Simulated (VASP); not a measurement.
# HCl in VASP: further runs, part 4 of 4

VASP 6.6.1. The steps go on from the part before.

### Step 7. Molecular dynamics, PBE+D3(BJ)

Input file INCAR:

```
ALGO     = Normal         # electronic algorithm
ANDERSEN_PROB= 0.0          
EDIFF    = 1E-5           # SCF threshold, eV
ENCUT    = 520            # plane-wave cutoff, eV
GGA      = PE             # functional
IBRION   = 0              # ionic algorithm
ISIF     = 2              # what is computed and relaxed
ISMEAR   = -1             # smearing method
ISYM     = 0            
IVDW     = 12             # dispersion correction
LASPH    = T              # aspherical terms in the spheres
LCHARG   = F              # write CHGCAR
LREAL    = Auto         
LWAVE    = F              # write WAVECAR
MDALGO   = 1            
NELM     = 80             # most SCF steps
NELMIN   = 4            
NSW      = 40             # ionic steps
POTIM    = 0.75           # step
PREC     = Accurate       # precision mode
RANDOM_SEED= 966567 0 0   
SIGMA    = 0.05           # smearing width, eV
TEBEG    = 700.0        
TEEND    = 700.0
```

Input file KPOINTS:

```
k-points
0
Gamma
  1 1 1
```

Input file POSCAR:

```
HCl
1.0
    7.4168600000      0.0000000000      0.0000000000
    0.0000000000      7.4168600000      0.0000000000
    0.0000000000      0.0000000000      7.4168600000
Cl H
10 10
Direct
    0.5402664900      0.3600691500      0.6166848600
    0.4200576900      0.1645205600     -0.0420945800
    0.6106528400      0.5384806100      0.1444940900
   -0.0667027500      0.6246811200      0.5865844700
    1.0664279000      0.4221043900      1.0417047300
    0.4508014400      0.8098279000      0.6242242500
    0.7281359500      1.1060125100      0.2950891600
    0.1858308600      0.1989066900      0.4060203500
   -0.1031458200     -0.0221540500      0.8219535100
    0.1930980900      0.8248269400      0.2517914000
    0.5826965200      0.2274045700      0.5011461700
    0.3354534400      0.0284754900      0.0376245900
    0.4500990700      0.5900116600      0.2052180200
   -0.1362034300      0.4658605300      0.5514482900
    1.0585883300      0.4394417800      0.8674331000
    0.5531876600      0.7087316200      0.6991585700
    0.6048259300      1.1434040400      0.1737383500
    0.3185258600      0.2999998800      0.4834654100
   -0.0346418700      0.1395300400      0.8322836000
    0.1332699100      0.6997915600      0.1234069800
```

Potentials or basis: VASP PAW PBE potentials, release 64 (Cl, H).

Started as:

```bash
cat potpaw_PBE.64/Cl/POTCAR potpaw_PBE.64/H/POTCAR > POTCAR
mpirun -np 1 vasp_gam > vasp.out
```

OUTCAR:

```text
EDIFF = 1E-5
   ENCUT = 520
   GGA = PE
   IBRION = 0
   ISIF = 2
   ISMEAR = -1
   ISYM = 0
   IVDW = 12
   LASPH = T
   LREAL = Auto
   NELM = 80
   NELMIN = 4
   NSW = 40
   POTIM = 0.75
   PREC = Accurate
   TEBEG = 700.0
 IVDW          = 12

 ion  position               nearest neighbor table
   1  0.540  0.360  0.617-  11 1.34
   2  0.420  0.165  0.958-  12 1.33
   3  0.611  0.538  0.144-  13 1.33
   4  0.933  0.625  0.587-  14 1.31
   5  0.066  0.422  0.042-  15 1.30
   6  0.451  0.810  0.624-  16 1.20
[... 12 lines left out ...]
  19  0.965  0.140  0.832-   9 1.30
  20  0.133  0.700  0.123-  10 1.40

IMPORTANT INFORMATION: All symmetrisations will be switched off!
NOSYMM: (Re-)initialisation of all symmetry stuff for point group C_1.

----------------------------------------------------------------------------------------

                                     Primitive cell

  volume of cell :     408.0001

  direct lattice vectors                    reciprocal lattice vectors
     7.416860000  0.000000000  0.000000000     0.134827946  0.000000000  0.000000000
     0.000000000  7.416860000  0.000000000     0.000000000  0.134827946  0.000000000
[... 144 lines left out ...]
  free energy    TOTEN  =       -60.52453667 eV

  energy without entropy =      -60.52453667  energy(sigma->0) =      -60.52453667

------------------------ aborting loop because EDIFF is reached ----------------------------------------

 Edisp (eV)   -1.60197

 E8    (eV) :    -0.4839
[... 185 lines left out ...]
  ENERGY OF THE ELECTRON-ION-THERMOSTAT SYSTEM (eV)
  ---------------------------------------------------
% ion-electron   TOTEN  =       -62.105900  see above
  kinetic energy EKIN   =         1.711283
  kin. lattice  EKIN_LAT=         0.000000  (temperature  696.79 K)
  nose potential ES     =         0.000000
  nose kinetic   EPS    =         0.000000
  ---------------------------------------------------
  total energy   ETOTAL =       -60.394617 eV

[... ionic steps 4 to 37 ...]

--------------------------------------- Ionic step       38  -------------------------------------------

 number of electron      79.9999997 magnetization

------------------------ aborting loop because EDIFF is reached ----------------------------------------
[... 131 lines left out ...]
--------------------------------------- Ionic step       40  -------------------------------------------

 number of electron      79.9999998 magnetization

 Free energy of the ion-electron system (eV)
  ---------------------------------------------------
  ext. energy  EPLUGINS =         0.00000000
  ---------------------------------------------------
  free energy    TOTEN  =       -60.35108637 eV

  energy without entropy =      -60.35108637  energy(sigma->0) =      -60.35108637

 E-fermi :  -1.0850     XC(G=0):  -6.9656

 val. band max:       -2.3467730759   @ k =   0.0000   0.0000   0.0000
 cond. band min:       2.6014981983   @ k =   0.0000   0.0000   0.0000
 fundamental gap:      4.9482712742
 Fermi energy:        -1.0850212175

 k-point     1 :       0.0000    0.0000    0.0000
  band No.  band energies     occupation
      1     -17.1743      2.00000
      2     -16.8561      2.00000
      3     -16.5547      2.00000
      4     -16.4210      2.00000
      5     -16.3389      2.00000
      6     -16.1595      2.00000
[... 100 lines left out ...]
  ENERGY OF THE ELECTRON-ION-THERMOSTAT SYSTEM (eV)
  ---------------------------------------------------
% ion-electron   TOTEN  =       -61.949128  see above
  kinetic energy EKIN   =         1.557600
  kin. lattice  EKIN_LAT=         0.000000  (temperature  634.21 K)
  nose potential ES     =         0.000000
  nose kinetic   EPS    =         0.000000
  ---------------------------------------------------
  total energy   ETOTAL =       -60.391528 eV
```

OSZICAR:

```text
N       E                     dE             d eps       ncg     rms          rms(c)
DAV:   1     0.777233972383E+03    0.77723E+03   -0.37866E+04   102   0.138E+03
[... 281 lines left out ...]
     39 T=   649. E= -.60394782E+02 F= -.61988973E+02 E0= -.61988973E+02  EK= 0.15942E+01 SP= 0.00E+00 SK= 0.00E+00
       N       E                     dE             d eps       ncg     rms          rms(c)
DAV:   1    -0.603494527415E+02    0.41542E-01   -0.10101E-02   102   0.223E+00    0.401E-01
DAV:   2    -0.603511315091E+02   -0.16788E-02   -0.17904E-02   105   0.637E-01    0.217E-01
DAV:   3    -0.603511076240E+02    0.23885E-04   -0.15241E-04   124   0.702E-02    0.160E-01
DAV:   4    -0.603510899886E+02    0.17635E-04   -0.38127E-05   100   0.267E-02    0.110E-01
DAV:   5    -0.603510863740E+02    0.36145E-05   -0.20321E-05    60   0.201E-02
     40 T=   634. E= -.60391528E+02 F= -.61949128E+02 E0= -.61949128E+02  EK= 0.15576E+01 SP= 0.00E+00 SK= 0.00E+00
```

It took 13 min on 1 thread of Intel Xeon Platinum 8259CL at 2.50GHz (Skylake/Cascade Lake), shared host; peak memory 0.46 GiB.

Results:

| Item | Value |
| --- | --- |
| Dispersion energy per atom | -0.080 eV |

The path:
| step | potential energy change (eV) | largest force (eV/Å) | pressure (GPa) | volume (Å³) | temperature (K) |
| --- | --- | --- | --- | --- | --- |
| 1 | 0.0000 | 3.0849 | 0.62 | 408.00 | 705 |
| 2 | -0.0177 | 2.8311 | 0.40 | 408.00 | 713 |
| 3 | 0.0206 | 2.3169 | 0.32 | 408.00 | 697 |
| 4 | 0.1212 | 2.5467 | 0.40 | 408.00 | 656 |
| 5 | 0.2650 | 2.5747 | 0.58 | 408.00 | 599 |
| 6 | 0.3820 | 2.6882 | 0.79 | 408.00 | 554 |
| 7 | 0.3848 | 3.2985 | 0.93 | 408.00 | 554 |
| 8 | 0.2474 | 3.1173 | 0.97 | 408.00 | 608 |
| 9 | 0.0472 | 2.2312 | 0.96 | 408.00 | 686 |
| 10 | -0.0938 | 2.1227 | 0.96 | 408.00 | 741 |
| 11 | -0.1121 | 2.5060 | 1.05 | 408.00 | 750 |
| 12 | -0.0456 | 3.5684 | 1.18 | 408.00 | 725 |
| 13 | 0.0227 | 3.7581 | 1.28 | 408.00 | 698 |
| 14 | 0.0656 | 2.9806 | 1.31 | 408.00 | 679 |
| 15 | 0.1208 | 2.8115 | 1.26 | 408.00 | 656 |
| 16 | 0.1915 | 3.9935 | 1.14 | 408.00 | 630 |
| 17 | 0.2064 | 4.3747 | 0.92 | 408.00 | 625 |
| 18 | 0.1212 | 3.7464 | 0.62 | 408.00 | 658 |
| 19 | -0.0057 | 2.4506 | 0.32 | 408.00 | 707 |
| 20 | -0.0776 | 2.4579 | 0.15 | 408.00 | 735 |
| 21 | -0.0474 | 2.5380 | 0.16 | 408.00 | 724 |
| 22 | 0.0670 | 2.4648 | 0.36 | 408.00 | 679 |
| 23 | 0.2032 | 2.6661 | 0.68 | 408.00 | 625 |
| 24 | 0.2816 | 3.0027 | 1.00 | 408.00 | 595 |
| 25 | 0.2550 | 2.8677 | 1.26 | 408.00 | 604 |
| 26 | 0.1559 | 2.3603 | 1.44 | 408.00 | 642 |
| 27 | 0.0720 | 2.2473 | 1.56 | 408.00 | 675 |
| 28 | 0.0583 | 2.8314 | 1.64 | 408.00 | 681 |
| 29 | 0.0850 | 3.6536 | 1.66 | 408.00 | 672 |
| 30 | 0.0902 | 3.5515 | 1.58 | 408.00 | 670 |
| 31 | 0.0691 | 2.5871 | 1.40 | 408.00 | 677 |
| 32 | 0.0710 | 2.9701 | 1.17 | 408.00 | 676 |
| 33 | 0.1289 | 2.9276 | 0.95 | 408.00 | 652 |
| 34 | 0.2208 | 3.8247 | 0.74 | 408.00 | 617 |
| 35 | 0.2820 | 4.4495 | 0.54 | 408.00 | 593 |
| 36 | 0.2648 | 4.0193 | 0.35 | 408.00 | 600 |
| 37 | 0.1939 | 2.7690 | 0.22 | 408.00 | 627 |
| 38 | 0.1381 | 2.4620 | 0.22 | 408.00 | 648 |
| 39 | 0.1375 | 2.4027 | 0.39 | 408.00 | 649 |
| 40 | 0.1774 | 2.6230 | 0.69 | 408.00 | 634 |

Caveat: the k points lie up to 0.85 Å⁻¹ apart.

### Step 8. The runs side by side

```csv
task,cell,pressure (GPa),largest force (eV/Å)
single point,"as given, atomic positions A",0.9,2.29
single point,"as given, atomic positions B",0.7,2.28
single point,"as given, atomic positions C",0.7,1.79
relaxation of the atoms,"atoms relaxed, atomic positions D",1.0,0.23
molecular dynamics,"as given, atomic positions E",-,-
molecular dynamics,"as given, atomic positions F",-,-
```

Alike in all rows: level PBE+D3(BJ); potentials or basis VASP PAW PBE potentials, release 64 (Cl, H); no spin polarisation; k mesh 1 × 1 × 1; cutoff (eV) 520; smearing fermi-dirac 0.05 eV.

Caveats: all runs use coarse meshes; the atoms stand as in a frame of molecular dynamics (at least some runs); the relaxation stopped at a loose force limit of 0.3 eV/Å, so its end isn't a converged minimum (at least some runs).

Total energies depend on the potentials used, so only differences within one code and one set of settings carry meaning.
